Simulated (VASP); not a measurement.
All values below come from PBE GGA, VASP's PBE PAW potentials (set 64) (plane waves; VASP).

A VASP calculation is set up with these files.

INCAR:
```
SYSTEM  =  Ge(100) with 2 NH2
PREC  =  Normal; ENCUT  =  450; LREAL  =  Auto
LASPH  =  .TRUE.; SYMPREC  =  1E-4
EDIFF  =  1E-6; NELM  =  100; NELMIN  =  4
ALGO  =  Normal; LMAXMIX  =  4
ISMEAR  =  0; SIGMA  =  0.05
GGA  =  PE
LWAVE  =  .FALSE.; LCHARG  =  .FALSE.; LORBIT  =  11
LVHAR  =  .TRUE.
DIPOL  =  0.5 0.5 0.5
LDIPOL  =  .TRUE.; IDIPOL  =  3
```

File KPOINTS:
```
Automatic mesh
0
gamma
4 4 1
```

File POSCAR:
```
Ge(100) with 2 NH2
1
    8.1458700000     0.0000000000     0.0000000000
    0.0000000000     8.1458700000     0.0000000000
    0.0000000000     0.0000000000    28.2496000000
Ge H N
32 12 2
Direct
  0.9993328945   0.9972684278   0.2993918862
  0.2496382592   0.9952969033   0.3489415483
  0.2486862010   0.2398400532   0.4023601226
  0.9978615016   0.2349895667   0.4534006030
  0.9988798730   0.9929396081   0.5094332316
  0.2518566287   0.9910322156   0.5610921523
  0.2436327346   0.2575579889   0.6071179478
  0.0001076116   0.3555877748   0.6522216457
  0.9993911949   0.4980877234   0.3028009309
  0.2482791001   0.4952573647   0.3531538362
  0.2486204733   0.7516299151   0.4018364909
  0.9986047559   0.7536107292   0.4531211183
  0.9992092574   0.4941338533   0.4995989957
  0.2478504173   0.5005242250   0.5506618893
  0.2615070641   0.7310411369   0.6093732808
  0.9971689438   0.6677006410   0.6515544634
  0.4994022712   0.9976797158   0.2989962362
  0.7487904974   0.9942450489   0.3492383760
  0.7485439942   0.2399656198   0.4020184457
  0.4980916075   0.2414352903   0.4534403977
  0.4989969688   0.9991401273   0.5079947124
  0.7462180043   0.9931433381   0.5609365909
  0.7526340079   0.2589501634   0.6065822227
  0.4983227467   0.3879929345   0.6372078004
  0.4998993613   0.4976396927   0.3036913758
  0.7502015878   0.4958509285   0.3533254888
  0.7476976696   0.7511148194   0.4025510928
  0.4970436796   0.7545267735   0.4535082460
  0.4988694362   0.4981886760   0.5009046442
  0.7499803340   0.5025404352   0.5505068265
  0.7336597996   0.7323277729   0.6090930375
  0.4973579876   0.6811529692   0.6676791107
  0.9987633965   0.1502442500   0.2666161811
  0.9987512784   0.8486296343   0.2648921113
  0.9994218561   0.6507512397   0.2699225757
  0.9982346337   0.3471268080   0.2691539790
  0.4999615795   0.1501511220   0.2664889346
  0.5001419533   0.8480380022   0.2647917436
  0.4997749046   0.6494027616   0.2704723360
  0.5005956282   0.3469896806   0.2695330177
  0.9056007172   0.3067429640   0.7337937315
  0.0340769123   0.1601572187   0.7183835366
  0.8844793791   0.7899191945   0.7233530684
  0.0288377381   0.6582436818   0.7387227237
  0.0122914625   0.2835834995   0.7160506457
  0.9988576957   0.7480585112   0.7147056684
```

POTCAR, in this order: Ge H N (PBE.64 set). Program: vasp_std. Read from the step before: WAVECAR.

Output of the run:

OUTCAR:
```
 ion  position               nearest neighbor table
   1  0.999  0.997  0.299-  33 1.55  34 1.55   2 2.47  18 2.48
   2  0.250  0.995  0.349-   1 2.47  17 2.48  11 2.48   3 2.50
   3  0.249  0.240  0.402-  20 2.49   2 2.50   4 2.50  10 2.50
   4  0.998  0.235  0.453-  13 2.48  19 2.50   3 2.50   5 2.53
   5  0.999  0.993  0.509-  12 2.52  22 2.52   6 2.53   4 2.53
   6  0.252  0.991  0.561-  21 2.51  15 2.52   5 2.53   7 2.53
   7  0.244  0.258  0.607-  24 2.48   8 2.49   6 2.53  14 2.54
   8  0.000  0.356  0.652-  45 1.90   7 2.49  23 2.52  16 2.54
   9  0.999  0.498  0.303-  35 1.55  36 1.55  10 2.48  26 2.48
  10  0.248  0.495  0.353-   9 2.48  25 2.48  11 2.50   3 2.50
  11  0.249  0.752  0.402-   2 2.48  28 2.50  12 2.50  10 2.50
  12  0.999  0.754  0.453-  13 2.49  27 2.49  11 2.50   5 2.52
  13  0.999  0.494  0.500-   4 2.48  14 2.49  12 2.49  30 2.49
  14  0.248  0.501  0.551-  29 2.48  13 2.49  15 2.51   7 2.54
  15  0.262  0.731  0.609-  14 2.51  16 2.51   6 2.52  32 2.56
  16  0.997  0.668  0.652-  46 1.90  15 2.51  31 2.51   8 2.54
  17  0.499  0.998  0.299-  37 1.54  38 1.56   2 2.48  18 2.48
  18  0.749  0.994  0.349-  17 2.48   1 2.48  27 2.49  19 2.50
  19  0.749  0.240  0.402-  18 2.50   4 2.50  26 2.50  20 2.50
  20  0.498  0.241  0.453-  29 2.48   3 2.49  21 2.50  19 2.50
  21  0.499  0.999  0.508-  20 2.50  22 2.51   6 2.51  28 2.52
  22  0.746  0.993  0.561-  21 2.51   5 2.52  23 2.52  31 2.52
  23  0.753  0.259  0.607-  24 2.48   8 2.52  22 2.52  30 2.54
  24  0.498  0.388  0.637-  23 2.48   7 2.48  32 2.54
...
```

**OSZICAR**
```
       N       E                     dE             d eps       ncg     rms          rms(c)
DAV:   1    -0.197458769396E+03   -0.19746E+03   -0.12109E-05  2022   0.128E-02    0.235E-03
DAV:   2    -0.197458769404E+03   -0.81263E-08   -0.54857E-06  2312   0.762E-03    0.249E-03
DAV:   3    -0.197458769222E+03    0.18257E-06   -0.65732E-07  1373   0.269E-03    0.170E-03
DAV:   4    -0.197458769039E+03    0.18299E-06   -0.49676E-07  1296   0.256E-03
   1 F= -.19745877E+03 E0= -.19745877E+03  d E =-.135549E-06
```

OUTCAR:
```
------------------------ aborting loop because EDIFF is reached ----------------------------------------
  FORCE on cell =-STRESS in cart. coord.  units (eV):
  Direction    XX          YY          ZZ          XY          YZ          ZX
  --------------------------------------------------------------------------------------
  Total        1.1309671      5.8355459     -0.8045636     -0.1143896     -0.3900733      0.6089979
  in kB        0.9666590      4.9877517     -0.6876758     -0.0977709     -0.3334030      0.5205220
  external PRESSURE =       1.7555783 kB  Pullay stress =       0.0000000 kB
  volume of cell :     1874.51
      direct lattice vectors                 reciprocal lattice vectors
     8.145870000  0.000000000  0.000000000     0.122761596  0.000000000  0.000000000
     0.000000000  8.145870000  0.000000000     0.000000000  0.122761596  0.000000000
     0.000000000  0.000000000 28.249600000     0.000000000  0.000000000  0.035398731
 POSITION                                       TOTAL-FORCE (eV/Angst)
 -----------------------------------------------------------------------------------
      8.14044      8.12362      8.45770        -0.032530     -0.023572     -0.016894
      2.03352      8.10756      9.85746        -0.000604      0.060570      0.029658
      2.02577      1.95371     11.36651        -0.032416     -0.025437     -0.021547
      8.12845      1.91419     12.80839         0.039512      0.008062      0.027251
      8.13675      8.08836     14.39129         0.005978      0.062646     -0.061683
      2.05159      8.07282     15.85063        -0.064880      0.062437     -0.035711
      1.98460      2.09803     17.15084         0.082848     -0.036456     -0.044804
      0.00088      2.89657     18.42500        -0.059645     -0.053415      0.061088
      8.14091      4.05736      8.55401        -0.032845     -0.042087      0.070936
      2.02245      4.03430      9.97645         0.022730     -0.006036     -0.008622
      2.02523      6.12268     11.35172        -0.021782     -0.006748      0.037659
      8.13450      6.13882     12.80049         0.017366     -0.028567     -0.004071
      8.13943      4.02515     14.11347        -0.023321      0.005297      0.062868
      2.01896      4.07721     15.55598         0.034981      0.015028     -0.023940
      2.13020      5.95497     17.21455        -0.058794     -0.044570      0.041402
      8.12281      5.43900     18.40615         0.035656      0.035940     -0.140316
      4.06807      8.12697      8.44652         0.016926     -0.167926      0.069994
      6.09955      8.09899      9.86584        -0.011797      0.056841     -0.008979
      6.09754      1.95473     11.35686        -0.030006     -0.045114      0.037122
      4.05739      1.96670     12.80951         0.057283      0.014607     -0.077117
      4.06476      8.13887     14.35065         0.021432      0.002824     -0.046823
      6.07859      8.09002     15.84623        -0.007899     -0.026250     -0.029230
      6.13086      2.10937     17.13571         0.028373      0.003816      0.019349
      4.05927      3.16054     18.00087        -0.007683     -0.043336      0.030118
      4.07212      4.05371      8.57916        -0.018721     -0.127150     -0.073063
      6.11104      4.03914      9.98130         0.021313     -0.015756     -0.003045
      6.09065      6.11848     11.37191        -0.031677     -0.019406      0.009790
      4.04885      6.14628     12.81143         0.020398      0.011529     -0.040759
      4.06373      4.05818     14.15036        -0.014095      0.026549      0.042743
      6.10924      4.09363     15.55160        -0.036503     -0.004956     -0.056078
      5.97630      5.96545     17.20663         0.040071      0.021873      0.034631
      4.05141      5.54858     18.86167         0.033234      0.011847     -0.029386
      8.13580      1.22387      7.53180        -0.004633     -0.006829     -0.004072
      8.13570      6.91283      7.48310         0.005381      0.022889      0.000439
      8.14116      5.30094      7.62520        -0.000403     -0.033618      0.007655
      8.13149      2.82765      7.60349         0.000550      0.055309      0.011379
      4.07262      1.22311      7.52821        -0.001867      0.081772     -0.079101
      4.07409      6.90801      7.48026        -0.010632      0.043716      0.004257
      4.07110      5.28995      7.64074        -0.002134     -0.010475      0.014781
      4.07779      2.82653      7.61420        -0.004090      0.123694      0.078802
      7.37691      2.49869     20.72938        -0.079474      0.012525      0.028536
      0.27759      1.30462     20.29405         0.029251     -0.032598      0.010032
      7.20485      6.43458     20.43443        -0.074883     -0.031692      0.055598
      0.23491      5.36197     20.86862         0.023003      0.120872     -0.131512
      0.10012      2.31003     20.22814         0.116358     -0.015533     -0.015874
      8.13656      6.09359     20.19015         0.010669     -0.013115      0.166539
 -----------------------------------------------------------------------------------
    total drift:                                0.019970      0.080910      0.102027
  FREE ENERGIE OF THE ION-ELECTRON SYSTEM (eV)
  ---------------------------------------------------
  free  energy   TOTEN  =      -197.4587690386 eV

  energy  without entropy=     -197.4587689031  energy(sigma->0) =     -197.45876897

 total charge

# of ion       s       p       d       tot
------------------------------------------
    1        1.103   1.361   0.081   2.545
    2        1.122   1.238   0.054   2.413
    3        1.130   1.206   0.054   2.391
    4        1.134   1.200   0.054   2.388
    5        1.139   1.173   0.051   2.363
    6        1.140   1.161   0.052   2.354
    7        1.142   1.198   0.050   2.390
    8        1.115   1.196   0.104   2.415
    9        1.103   1.364   0.080   2.546
   10        1.123   1.229   0.053   2.405
   11        1.130   1.211   0.055   2.396
   12        1.135   1.201   0.055   2.390
   13        1.137   1.214   0.056   2.407
   14        1.140   1.201   0.056   2.397
   15        1.143   1.173   0.052   2.368
   16        1.112   1.203   0.101   2.416
   17        1.104   1.363   0.081   2.548
   18        1.122   1.235   0.053   2.411
   19        1.130   1.206   0.054   2.391
   20        1.133   1.206   0.055   2.394
   21        1.136   1.189   0.052   2.377
   22        1.140   1.166   0.052   2.358
   23        1.148   1.193   0.050   2.391
   24        1.204   1.041   0.045   2.290
   25        1.103   1.362   0.080   2.544
   26        1.123   1.231   0.053   2.407
   27        1.130   1.210   0.055   2.395
   28        1.133   1.205   0.054   2.392
   29        1.132   1.224   0.057   2.413
   30        1.141   1.200   0.057   2.397
   31        1.142   1.175   0.052   2.368
   32        1.241   1.000   0.038   2.279
   33        0.537   0.014   0.000   0.551
   34        0.537   0.013   0.000   0.550
   35        0.536   0.014   0.000   0.550
   36        0.536   0.014   0.000   0.550
   37        0.539   0.014   0.000   0.554
   38        0.536   0.013   0.000   0.550
...
```
(Selected blocks of OUTCAR.)

This is a single-point run: its electronic loop converged, but the atoms were not moved, and forces of up to 0.18 eV/Å remain, so the geometry is not fully relaxed.

The cell is a thin slab with vacuum, built from Ge (diamond).
